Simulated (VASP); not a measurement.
# OsPd15: core-level shifts, part 2 of 3

Which atoms of OsPd15 bind their core electrons more tightly, and does the hole change the order?

VASP 6.6.1, plane waves and PAW; the level of theory is named at each step.

So far. Step 2 (Relaxation): At PBE, with these data sets, the largest force is down to 0.040 eV/Å.

## Step 3: Initial state

Level of this step: PBE; plane waves and PAW (Pd, Os) (VASP).

The cell without a hole gives, with ICORELEVEL = 1, the Kohn-Sham core levels of the initial state.

INCAR

```
SYSTEM = OsPd15
PREC = Normal
ENCUT = 330
EDIFF = 1E-05
NELM = 120
ISMEAR = 0
SIGMA = 0.1
LREAL = Auto
ALGO = Fast
GGA = PE
NBANDS = 97
LASPH = .TRUE.
LORBIT = 11
LWAVE = .FALSE.
LCHARG = .FALSE.
KPAR = 8
ICORELEVEL = 1
ISIF = 0
```

POSCAR

```
OsPd15
1.0
   -7.8692044054      0.0000000000      0.0000000000
    5.9019033041     -5.9019033041      3.9346022027
    7.8692044054      7.8692044054      0.0000000000
Pd Os
15 1
Direct
    0.9830632845      0.4954179875      0.1165316422
    0.0000000000      0.5000000000      0.3750000000
    0.0169367155      0.5045820125      0.6334683578
    0.0000000000      0.5000000000      0.8750000000
    0.9998880031      0.9962661254      0.0015715853
    0.9998880031      0.9962661254      0.2483164178
    0.0001119969      0.0037338746      0.5016835822
    0.0001119969      0.0037338746      0.7484284147
    0.5000000000      0.5000000000      0.1208930059
    0.5000000000      0.5000000000      0.3750000000
    0.5000000000      0.5000000000      0.6291069941
    0.5000000000      0.0000000000      0.0005638081
    0.5000000000      0.0000000000      0.2529596269
    0.5000000000      0.0000000000      0.4970403731
    0.5000000000      0.0000000000      0.7494361919
    0.5000000000      0.5000000000      0.8750000000
```

KPOINTS

```
Automatic mesh
0
Gamma
8 5 8
0 0 0
```

Potentials, in the order of the species: Pd and Os (PBE family, release 64).

Started as:

```bash
mpirun -np 8 vasp_std
```

What it wrote:

```text
[banner, memory and clock lines left out]
running    8 mpi-ranks, on    1 nodes
 distrk:  each k-point on    1 cores,    8 groups
 distr:  one band on    1 cores,    1 groups

 POSCAR found type information on POSCAR PdOs
 POSCAR found :  2 types and      16 ions
 [... a notice as in an earlier step ...]

 LDA part: xc-table for (Slater+PW92), standard interpolation
 POSCAR, INCAR and KPOINTS ok, starting setup
 FFT: planning ... GRIDC
 FFT: planning ... GRID_SOFT
 FFT: planning ... GRID
 WAVECAR not read
 entering main loop
       N       E                     dE             d eps       ncg     rms          rms(c)
DAV:   1     0.832686670848E+03    0.83269E+03   -0.60257E+04 18106   0.111E+03
DAV:   2    -0.586120250985E+02   -0.89130E+03   -0.84209E+03 19095   0.307E+02
DAV:   3    -0.942847616795E+02   -0.35673E+02   -0.33064E+02 19924   0.639E+01
DAV:   4    -0.949801151277E+02   -0.69535E+00   -0.69267E+00 19121   0.100E+01
DAV:   5    -0.949977512429E+02   -0.17636E-01   -0.17630E-01 19960   0.154E+00    0.312E+01
RMM:   6    -0.976466459663E+02   -0.26489E+01   -0.27710E+01 18338   0.161E+01    0.332E+01
RMM:   7    -0.903916915703E+02    0.72550E+01   -0.69963E+00 18098   0.101E+01    0.154E+01
RMM:   8    -0.904012289565E+02   -0.95374E-02   -0.48598E+00 18095   0.729E+00    0.127E+01
RMM:   9    -0.891388591076E+02    0.12624E+01   -0.17912E+00 18150   0.453E+00    0.580E+00
RMM:  10    -0.891071031597E+02    0.31756E-01   -0.56891E-01 18252   0.252E+00    0.527E+00
RMM:  11    -0.889707481957E+02    0.13635E+00   -0.15852E-01 18301   0.140E+00    0.277E+00
RMM:  12    -0.889455945941E+02    0.25154E-01   -0.84481E-02 18637   0.902E-01    0.178E+00
RMM:  13    -0.889285611576E+02    0.17033E-01   -0.24338E-02 18545   0.553E-01    0.103E+00
RMM:  14    -0.889248336355E+02    0.37275E-02   -0.35914E-03 19115   0.183E-01    0.736E-01
RMM:  15    -0.889233696566E+02    0.14640E-02   -0.66826E-04 19060   0.822E-02    0.574E-01
RMM:  16    -0.889221133901E+02    0.12563E-02   -0.12892E-03 19678   0.109E-01    0.241E-01
RMM:  17    -0.889219484404E+02    0.16495E-03   -0.33642E-04 18646   0.568E-02    0.160E-01
RMM:  18    -0.889217817929E+02    0.16665E-03   -0.10655E-04 18638   0.288E-02    0.444E-02
RMM:  19    -0.889217752273E+02    0.65656E-05   -0.27785E-05 12665   0.148E-02
   1 F= -.88921775E+02 E0= -.88847959E+02  d E =-.147633E+00
```

The job ended after 3.1 min (8 MPI ranks of Intel Xeon 6975P-C (Granite Rapids), shared host; peak memory 6.3 GiB).

Parts of OUTCAR (step 3):

```text
 Found     93 irreducible k-points:

   k-points           NKPTS =     93   k-points in BZ     NKDIM =     93   number of bands    NBANDS=     97

   NELECT =     158.0000    total number of electrons

 the core state eigenenergies are
   1-  1s -24151.1744  2s  -3517.5310  2p  -3152.2854  3s   -625.9314  3p   -505.9286
       3d   -315.4750  4s    -74.9255  4p    -40.6327
   2-  1s -24150.9373  2s  -3517.2825  2p  -3152.0374  3s   -625.6927  3p   -505.6898
       3d   -315.2346  4s    -74.7075  4p    -40.4199
   3-  1s -24151.1744  2s  -3517.5310  2p  -3152.2854  3s   -625.9314  3p   -505.9286
       3d   -315.4750  4s    -74.9255  4p    -40.6327
   4-  1s -24150.9373  2s  -3517.2825  2p  -3152.0374  3s   -625.6927  3p   -505.6898
       3d   -315.2346  4s    -74.7075  4p    -40.4199
   5-  1s -24151.1710  2s  -3517.5255  2p  -3152.2801  3s   -625.9229  3p   -505.9201
       3d   -315.4667  4s    -74.9111  4p    -40.6171
   6-  1s -24151.1710  2s  -3517.5255  2p  -3152.2801  3s   -625.9229  3p   -505.9201
       3d   -315.4667  4s    -74.9111  4p    -40.6171
   7-  1s -24151.1710  2s  -3517.5255  2p  -3152.2801  3s   -625.9229  3p   -505.9201
       3d   -315.4667  4s    -74.9111  4p    -40.6171
   8-  1s -24151.1710  2s  -3517.5255  2p  -3152.2801  3s   -625.9229  3p   -505.9201
       3d   -315.4667  4s    -74.9111  4p    -40.6171
   9-  1s -24151.1645  2s  -3517.5174  2p  -3152.2722  3s   -625.9145  3p   -505.9117
       3d   -315.4583  4s    -74.9033  4p    -40.6102
  10-  1s -24150.9603  2s  -3517.2984  2p  -3152.0543  3s   -625.6995  3p   -505.6967
       3d   -315.2420  4s    -74.6966  4p    -40.4062
  11-  1s -24151.1645  2s  -3517.5174  2p  -3152.2722  3s   -625.9145  3p   -505.9117
       3d   -315.4583  4s    -74.9033  4p    -40.6102
  12-  1s -24150.9631  2s  -3517.3046  2p  -3152.0601  3s   -625.7067  3p   -505.7039
       3d   -315.2494  4s    -74.7051  4p    -40.4143
  13-  1s -24151.3555  2s  -3517.7218  2p  -3152.4757  3s   -626.1141  3p   -506.1113
       3d   -315.6592  4s    -75.0915  4p    -40.7945
  14-  1s -24151.3555  2s  -3517.7218  2p  -3152.4757  3s   -626.1141  3p   -506.1113
       3d   -315.6592  4s    -75.0915  4p    -40.7945
  15-  1s -24150.9631  2s  -3517.3046  2p  -3152.0601  3s   -625.7067  3p   -505.7039
       3d   -315.2494  4s    -74.7051  4p    -40.4143
  16-  1s -73833.6428  2s -12846.1398  2p -11181.2520  3s  -2979.3968  3p  -2490.7784
       3d  -1945.8773  4s   -618.1320  4p   -457.9032  4d   -259.2174  4f    -38.4329
       5s    -77.5128  5p    -36.7199

 E-fermi :   9.2800

 k-point     1 :       0.0000    0.0000    0.0000
  band No.  band energies     occupation
    ...
     72       9.0025      1.99991
     73       9.1394      1.95321
     74       9.1847      1.82202
     75       9.2588      1.23492
     76       9.3206      0.56522
     77       9.3337      0.44716
     78       9.3649      0.22953
     79       9.4195      0.04844
     80       9.4331      0.03029
     81       9.4774      0.00524
    ...

 k-point     2 :       0.1250   -0.0000    0.0000
  band No.  band energies     occupation
    ...
     74       8.8024      2.00000
     75       8.9060      2.00000
     76       8.9875      1.99996
     77       9.0611      1.99803
     78       9.1213      1.97516
     79       9.3473      0.34089
     80       9.3743      0.18231
     81       9.4899      0.00298
     82       9.6372      0.00000
     83       9.6407      0.00000
    ...

 POSITION                                       TOTAL-FORCE (eV/Angst)
 -----------------------------------------------------------------------------------
     -3.89501     -2.00690      1.94927         0.002225     -0.002225     -0.047658
      5.90190     -0.00000      1.96730        -0.000000      0.000000      0.000000
      7.82961      2.00690      1.98533        -0.002225      0.002225      0.047658
      9.83651      3.93460      1.96730        -0.000000      0.000000      0.000000
     -1.97609     -5.86750      3.91991         0.017785     -0.008594      0.021486
     -0.03440     -3.92581      3.91991         0.008594     -0.017785      0.021486
      3.96901      3.92581      0.01469        -0.008594      0.017785     -0.021486
      5.91069      5.86750      0.01469        -0.017785      0.008594     -0.021486
     -0.03232     -1.99962      1.96730         0.016172      0.016172     -0.000000
      1.96730     -0.00000      1.96730        -0.000000      0.000000      0.000000
      3.96692      1.99962      1.96730        -0.016172     -0.016172      0.000000
     -3.93017      0.00444      0.00000        -0.019789     -0.019789      0.000000
     -1.94401      1.99059      0.00000         0.025486      0.025486     -0.000000
     -0.02329      3.91131      0.00000        -0.025486     -0.025486      0.000000
      1.96286      5.89747      0.00000         0.019789      0.019789      0.000000
      5.90190      3.93460      1.96730        -0.000000      0.000000      0.000000
 -----------------------------------------------------------------------------------
    total drift:                                0.000000     -0.000000     -0.000000

  FREE ENERGIE OF THE ION-ELECTRON SYSTEM (eV)
  ---------------------------------------------------
  free  energy   TOTEN  =       -88.9217752273 eV

  energy  without entropy=      -88.7741418631  energy(sigma->0) =      -88.84795855

 total charge
# of ion       s       p       d       tot
------------------------------------------
    1        0.485   0.472   8.449   9.407
    2        0.467   0.440   8.463   9.371
    3        0.485   0.472   8.449   9.407
    4        0.467   0.440   8.463   9.371
    5        0.482   0.470   8.447   9.399
    6        0.482   0.470   8.447   9.399
    7        0.482   0.470   8.447   9.399
    8        0.482   0.470   8.447   9.399
    9        0.488   0.459   8.450   9.397
   10        0.467   0.421   8.455   9.342
   11        0.488   0.459   8.450   9.397
   12        0.465   0.433   8.452   9.351
   13        0.496   0.504   8.440   9.441
   14        0.496   0.504   8.440   9.441
   15        0.465   0.433   8.452   9.351
   16        0.610   0.513   5.793   6.917
--------------------------------------------------
tot          7.811   7.432 132.545 147.788

[... 6 parts as in an earlier step ...]

[... 6 further parts left out ...]
```

These are scalar-relativistic Kohn-Sham levels of the ground state, with no core hole, so they are not binding energies.

This step gave:

| Quantity | Value |
| --- | --- |
| free energy (TOTEN) | -88.9218 eV |
| energy at zero smearing | -88.8480 eV |
| Fermi energy | 9.28 eV |

The two shallowest core shells; atoms whose shallowest level rounds to another's at 0.01 eV are left out. Core levels, by row:

```csv
atom,shell,level below the Fermi level (eV)
Pd1,4s,84.21
Pd1,4p,49.91
Pd2,4s,83.99
Pd2,4p,49.7
Pd5,4s,84.19
Pd5,4p,49.9
Pd9,4s,84.18
Pd9,4p,49.89
Pd10,4s,83.98
Pd10,4p,49.69
Pd13,4s,84.37
Pd13,4p,50.07
Os16,4f,47.71
Os16,5p,46
```

## Step 4: Core hole, atom Pd1

This step: final-state core hole with the electron kept at the Fermi level, PBE; plane waves and PAW (Pd, Pd, Os) (VASP 6.6.1).

A core electron of Pd1 (3d) is moved to the Fermi level; this atom comes first in POSCAR as a species of its own.

Edit INCAR of step 3 so:

```diff
@@ -12,3 +12,2 @@
 LASPH = .TRUE.
-LORBIT = 11
 LWAVE = .FALSE.
@@ -16,3 +15,7 @@
 KPAR = 8
-ICORELEVEL = 1
+ICORELEVEL = 2
+CLNT = 1
+CLN = 3
+CLL = 2
+CLZ = 1
 ISIF = 0
```

Edit POSCAR of step 3 so:

```diff
@@ -5,4 +5,4 @@
     7.8692044054      7.8692044054      0.0000000000
-Pd Os
-15 1
+Pd Pd Os
+1 14 1
 Direct
```

KPOINTS is that of step 3.

The projector-augmented-wave data sets are Pd, Pd and Os (PBE family, release 64).

Started as:

```bash
mpirun -np 8 vasp_std
```

What it wrote:

```text
[banner, memory and clock lines left out]
running    8 mpi-ranks, on    1 nodes
 distrk:  each k-point on    1 cores,    8 groups
 distr:  one band on    1 cores,    1 groups

 POSCAR found type information on POSCAR PdPdOs
 POSCAR found :  3 types and      16 ions
 [... a notice as in an earlier step ...]

 LDA part: xc-table for (Slater+PW92), standard interpolation
 POSCAR, INCAR and KPOINTS ok, starting setup
 FFT: planning ... GRIDC
 FFT: planning ... GRID_SOFT
 FFT: planning ... GRID
 WAVECAR not read
 entering main loop
       N       E                     dE             d eps       ncg     rms          rms(c)
DAV:   1     0.690330625303E+03    0.69033E+03   -0.61057E+04 18122   0.112E+03
DAV:   2    -0.209111810318E+03   -0.89944E+03   -0.85082E+03 19059   0.312E+02
DAV:   3    -0.245129873810E+03   -0.36018E+02   -0.33516E+02 20065   0.648E+01
DAV:   4    -0.245837665813E+03   -0.70779E+00   -0.70496E+00 19660   0.100E+01
DAV:   5    -0.245857236267E+03   -0.19570E-01   -0.19562E-01 21530   0.158E+00    0.762E+01
RMM:   6    -0.243087412071E+03    0.27698E+01   -0.42730E+01 18190   0.208E+01    0.320E+01
RMM:   7    -0.250407403386E+03   -0.73200E+01   -0.25302E+01 19547   0.150E+01    0.287E+01
RMM:   8    -0.236820046651E+03    0.13587E+02   -0.10056E+01 18182   0.111E+01    0.124E+01
RMM:   9    -0.235959789594E+03    0.86026E+00   -0.41444E+00 18265   0.720E+00    0.996E+00
RMM:  10    -0.235456583557E+03    0.50321E+00   -0.77286E-01 18670   0.338E+00    0.534E+00
RMM:  11    -0.235561396538E+03   -0.10481E+00   -0.37253E-01 18587   0.207E+00    0.500E+00
RMM:  12    -0.235487669894E+03    0.73727E-01   -0.18279E-01 18490   0.146E+00    0.278E+00
RMM:  13    -0.235417104124E+03    0.70566E-01   -0.66928E-02 18662   0.807E-01    0.117E+00
RMM:  14    -0.235408986717E+03    0.81174E-02   -0.30983E-02 19360   0.487E-01    0.630E-01
RMM:  15    -0.235406173552E+03    0.28132E-02   -0.48005E-03 19122   0.220E-01    0.333E-01
RMM:  16    -0.235405363305E+03    0.81025E-03   -0.11088E-03 18998   0.977E-02    0.171E-01
RMM:  17    -0.235405352836E+03    0.10469E-04   -0.68240E-04 19094   0.783E-02    0.124E-01
RMM:  18    -0.235405248694E+03    0.10414E-03   -0.28445E-04 18841   0.563E-02    0.675E-02
RMM:  19    -0.235405229570E+03    0.19124E-04   -0.52658E-05 14894   0.210E-02    0.287E-02
RMM:  20    -0.235405235345E+03   -0.57746E-05   -0.19887E-05 11492   0.138E-02
   1 F= -.23540524E+03 E0= -.23533838E+03  d E =-.133713E+00
```

Run time: 2.9 min. Hardware: 8 MPI ranks; peak memory 6.3 GiB; 23 min of CPU time.

From OUTCAR (step 4):

```text
 Subroutine GETGRP returns: Found  2 space group operations
 (whereof  1 operations were pure point group operations)

The static configuration has the point symmetry C_1 .
 The point group associated with its full space group is C_1h.

 Found     93 irreducible k-points:

   NELECT =     159.0000    total number of electrons

 the core state eigenenergies are
   1-  1s -24205.2228  2s  -3568.4388  2p  -3204.0367  3s   -656.5703  3p   -536.6797
       3d   -348.5536  4s    -80.7331  4p    -45.2694
   2-  1s -24150.8661  2s  -3517.2102  2p  -3151.9648  3s   -625.6309  3p   -505.6280
       3d   -315.1716  4s    -74.6682  4p    -40.3860
   3-  1s -24151.2567  2s  -3517.6127  2p  -3152.3673  3s   -626.0086  3p   -506.0058
       3d   -315.5527  4s    -74.9928  4p    -40.6976
   4-  1s -24150.8661  2s  -3517.2102  2p  -3151.9648  3s   -625.6309  3p   -505.6280
       3d   -315.1716  4s    -74.6682  4p    -40.3860
   5-  1s -24151.2040  2s  -3517.5582  2p  -3152.3129  3s   -625.9545  3p   -505.9517
       3d   -315.4985  4s    -74.9406  4p    -40.6463
   6-  1s -24151.2040  2s  -3517.5582  2p  -3152.3129  3s   -625.9545  3p   -505.9517
       3d   -315.4985  4s    -74.9406  4p    -40.6463
   7-  1s -24151.1032  2s  -3517.4564  2p  -3152.2107  3s   -625.8654  3p   -505.8626
       3d   -315.4079  4s    -74.8793  4p    -40.5919
   8-  1s -24151.1032  2s  -3517.4564  2p  -3152.2107  3s   -625.8654  3p   -505.8626
       3d   -315.4079  4s    -74.8793  4p    -40.5919
   9-  1s -24151.1815  2s  -3517.5347  2p  -3152.2896  3s   -625.9306  3p   -505.9278
       3d   -315.4746  4s    -74.9173  4p    -40.6239
  10-  1s -24150.9811  2s  -3517.3191  2p  -3152.0749  3s   -625.7215  3p   -505.7186
       3d   -315.2639  4s    -74.7218  4p    -40.4325
  11-  1s -24151.1815  2s  -3517.5347  2p  -3152.2896  3s   -625.9306  3p   -505.9278
       3d   -315.4746  4s    -74.9173  4p    -40.6239
  12-  1s -24150.9321  2s  -3517.2727  2p  -3152.0280  3s   -625.6814  3p   -505.6785
       3d   -315.2232  4s    -74.6942  4p    -40.4070
  13-  1s -24151.3598  2s  -3517.7253  2p  -3152.4791  3s   -626.1211  3p   -506.1183
       3d   -315.6657  4s    -75.1066  4p    -40.8118
  14-  1s -24151.3598  2s  -3517.7253  2p  -3152.4791  3s   -626.1211  3p   -506.1183
       3d   -315.6657  4s    -75.1066  4p    -40.8118
  15-  1s -24150.9321  2s  -3517.2727  2p  -3152.0280  3s   -625.6814  3p   -505.6785
       3d   -315.2232  4s    -74.6942  4p    -40.4070
  16-  1s -73833.4939  2s -12845.9912  2p -11181.1030  3s  -2979.2578  3p  -2490.6395
       3d  -1945.7369  4s   -618.0074  4p   -457.7801  4d   -259.0957  4f    -38.3152
       5s    -77.4227  5p    -36.6438

 E-fermi :   9.2494

 k-point     1 :       0.0000    0.0000    0.0000
  band No.  band energies     occupation
    ...
     74       9.0811      1.98270
     75       9.1128      1.94670
     76       9.2342      1.16991
     77       9.2566      0.91908
     78       9.2774      0.69261
     79       9.3278      0.26734
     80       9.4158      0.01862
     81       9.4431      0.00616
     82       9.5721      0.00001
     83       9.5877      0.00000
    ...

 k-point     2 :       0.1250   -0.0000    0.0000
  band No.  band energies     occupation
    ...
     74       8.7243      2.00000
     75       8.7527      2.00000
     76       8.8786      2.00000
     77       8.9139      2.00000
     78       9.0723      1.98773
     79       9.3022      0.45541
     80       9.3425      0.18778
     81       9.3930      0.04222
     82       9.4766      0.00131
     83       9.5467      0.00003
    ...

 POSITION                                       TOTAL-FORCE (eV/Angst)
 -----------------------------------------------------------------------------------
     -3.89501     -2.00690      1.94927        -0.492932      0.492932     -0.022780
      5.90190     -0.00000      1.96730         0.125555      0.126560     -0.016268
      7.82961      2.00690      1.98533        -0.010284      0.010284      0.036312
      9.83651      3.93460      1.96730        -0.126560     -0.125555     -0.016268
     -1.97609     -5.86750      3.91991        -0.016872     -0.013998      0.019176
     -0.03440     -3.92581      3.91991         0.013998      0.016872      0.019176
      3.96901      3.92581      0.01469        -0.128705     -0.091997      0.029430
      5.91069      5.86750      0.01469         0.091997      0.128705      0.029430
     -0.03232     -1.99962      1.96730         0.006048     -0.006996     -0.000293
      1.96730     -0.00000      1.96730        -0.153260      0.153260      0.023678
      3.96692      1.99962      1.96730         0.006996     -0.006048     -0.000293
     -3.93017      0.00444      0.00000         0.003754      0.066936     -0.111770
     -1.94401      1.99059      0.00000        -0.038493     -0.058263      0.050011
     -0.02329      3.91131      0.00000         0.058263      0.038493      0.050011
      1.96286      5.89747      0.00000        -0.066936     -0.003754     -0.111770
      5.90190      3.93460      1.96730         0.727431     -0.727431      0.022217
 -----------------------------------------------------------------------------------
    total drift:                               -0.006933      0.006875      0.007095

  FREE ENERGIE OF THE ION-ELECTRON SYSTEM (eV)
  ---------------------------------------------------
  free  energy   TOTEN  =      -235.4052353445 eV

  energy  without entropy=     -235.2715224598  energy(sigma->0) =     -235.33837890

[... 7 parts as in an earlier step ...]

[... 4 further parts left out ...]
```

This run has no spin polarisation.

Numbers from this step:

```
free energy (TOTEN)     : -235.4052 eV
energy at zero smearing : -235.3384 eV
Fermi energy            : 9.249 eV
```

This is the reference for holes on Pd.

[end of part 2 of 3]

[Lines on the potential files, build, host, timing and source positions are cut from VASP's logs without a mark.]

[Logs are printed without paths, hosts, clocks, repeated set-up lines and the standing remarks that a program may print on its own settings, such as how far it seeks lower states.]

[Hosts, paths, dates, database ids (printed as entryN), source tags and the programs' standing remarks are cut or masked in the printed files.]
